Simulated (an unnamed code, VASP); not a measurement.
# LiSnF4 in VASP and in the unnamed code

```xyz
6
Lattice="4.0500 0.0000 0.0000 0.0000 4.0500 0.0000 0.0000 0.0000 5.9588" Properties=species:S:1:pos:R:3 pbc="T T T"
Li    2.0250    2.0250    2.9794
Sn    0.0000    0.0000    0.0000
F     0.0000    0.0000    1.8794
F     0.0000    0.0000    4.0794
F     0.0000    2.0250    0.0000
F     2.0250    0.0000    0.0000
```

Alike in both runs: task relaxation of cell and atoms; functional PBE; k mesh 4 × 4 × 4; occupations gaussian, width 0.1 eV; no spin polarisation.

```csv
,VASP,unnamed code
version,VASP 6.6.1,unnamed code
potentials or method,"VASP PAW PBE potentials, release 64 (Li_sv, Sn_d, F)","scalar-relativistic, plane waves, PAW"
plane-wave cutoff (eV),600,420
valence electrons in the cell,45,45
```

```tsv
	VASP	unnamed code	unnamed code less VASP
gap on the k mesh at the Fermi level, each at its own relaxed structure (eV)	none	none	-
relaxed volume (Å³/atom)	20.60	20.73	+0.135
relaxed cell length with the largest relative difference (Å)	6.789	6.823	+0.0337
energy change over the relaxation (meV/atom)	-230	-224	+6.6
```

A gap of «none» marks a metal or a gap that the smearing closes.

Caveats: the k mesh is coarse (spacing up to 0.39 Å⁻¹), so the values aren't converged; the cutoff is under 1.25 times the usual one of these potentials, so pressure, stress and relaxed cells hold a basis-set (Pulay) error (VASP); the volume moved by over 15 % (VASP); an odd number of electrons without spin polarisation forces a metal; a magnetic or distorted state may lie lower.

Run times:

|  | VASP | unnamed code |
| --- | --- | --- |
| wall time | not given | 40 s |
| run on | 1 core | 1 thread |
| processor | Intel Xeon 6975P-C | Arm Neoverse V2 |
| launch command | `mpirun -np 1 vasp_std > vasp.out` | `dft run input.yaml --threads 1 --pin off --max-ram 2048MiB --backend cpu --events-out ev --progress --plain --runs-dir out` |

Each time is that of a single run on a host shared with other jobs, which can slow it. The unnamed code's time covers its whole relaxation, of 11 steps. The unnamed code was a development build.
